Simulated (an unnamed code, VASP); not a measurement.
**AlPCl2: VASP beside the unnamed code**

Contents of INCAR:

```
SYSTEM = AlPCl2
ALGO = Normal
DIPOL = 0.5 0.5 0.472
EDIFF = 1E-6
ENCUT = 520
GGA = PE
IDIPOL = 3
ISIF = 2
ISMEAR = 0
IVDW = 12
LASPH = .TRUE.
LCHARG = .TRUE.
LDIPOL = .TRUE.
LELF = .TRUE.
LREAL = .FALSE.
LVACPOTAV = .TRUE.
LVHAR = .TRUE.
LWAVE = .FALSE.
NBANDS = 19
NELM = 100
PREC = Accurate
SIGMA = 0.02
```

The input KPOINTS:

```
k-points
0
G
  9 9 1
  0 0 0
```

Contents of POSCAR:

```
AlPCl2
1.0
    3.9298793619      0.0000000000      0.0000000000
   -1.9649396809      3.4033753613      0.0000000000
    0.0000000000      0.0000000000     33.9600000000
Al P Cl
1 1 2
Direct
    0.3333333333      0.6666666667      0.4832835651
    0.6666666667      0.3333333333      0.4606817159
    0.3333333333      0.6666666667      0.5450496190
    0.6666666667      0.3333333333      0.3996776795
```

Input for the unnamed code:

```yaml
crystal:
  lattice:
    - [3.9298793619, 0.0, 0.0]
    - [-1.9649396809, 3.4033753613, 0.0]
    - [0.0, 0.0, 33.96]
  atoms:
    - { symbol: Al, position: [0.3333333333, 0.6666666667, 0.4832835651] }
    - { symbol: P, position: [0.6666666667, 0.3333333333, 0.4606817159] }
    - { symbol: Cl, position: [0.3333333333, 0.6666666667, 0.545049619] }
    - { symbol: Cl, position: [0.6666666667, 0.3333333333, 0.3996776795] }
  periodic: [true, true, false]
basis:
  ecutwfc: 420
kpoints:
  mp_grid: { grid: [9, 9, 1] }
  band_path:
    path:
      - [0, 0, 0]
      - [0.5, 0, 0]
      - [0.333333333333, 0.333333333333, 0]
      - [0, 0, 0]
    npoints: 16
hamiltonian:
  xc: pbe
  dispersion: d3bj
scf:
  occupations: { method: gaussian, width: 0.02 }
output:
  forces: true
  stress: true
  eigenvalues: true
  populations: true
  dos: { projected: true, de: 0.02, nscf_kmesh: { grid: [18, 18, 1] } }
  bader: true
```

Alike in both runs: task single point; functional PBE; dispersion D3(BJ); k mesh 9 × 9 × 1; occupations gaussian, width 0.02 eV; no spin polarisation.

|  | VASP | unnamed code |
| --- | --- | --- |
| version | VASP 6.6.1 | unnamed code |
| potentials or method | VASP PAW PBE potentials, release 64 (Al, P, Cl) | scalar-relativistic, plane waves, PAW |
| plane-wave cutoff (eV) | 520 | 420 |
| valence electrons in the cell | 22 | 22 |

VASP gave:

```
gap on the k mesh at the Fermi level (eV) : 1.90
least direct gap on the mesh (eV)         : 1.90
rms of the force components (eV/Å)        : 0.043
dispersion energy (meV/atom)              : -168.1
```

Which values does the unnamed code return?

gap on the k mesh at the Fermi level (eV): 1.89; least direct gap on the mesh (eV): 1.89; rms of the force components (eV/Å): 0.001; dispersion energy (meV/atom): -168.1.

Atom by atom the forces differ by 0.042 eV/Å (rms over components).
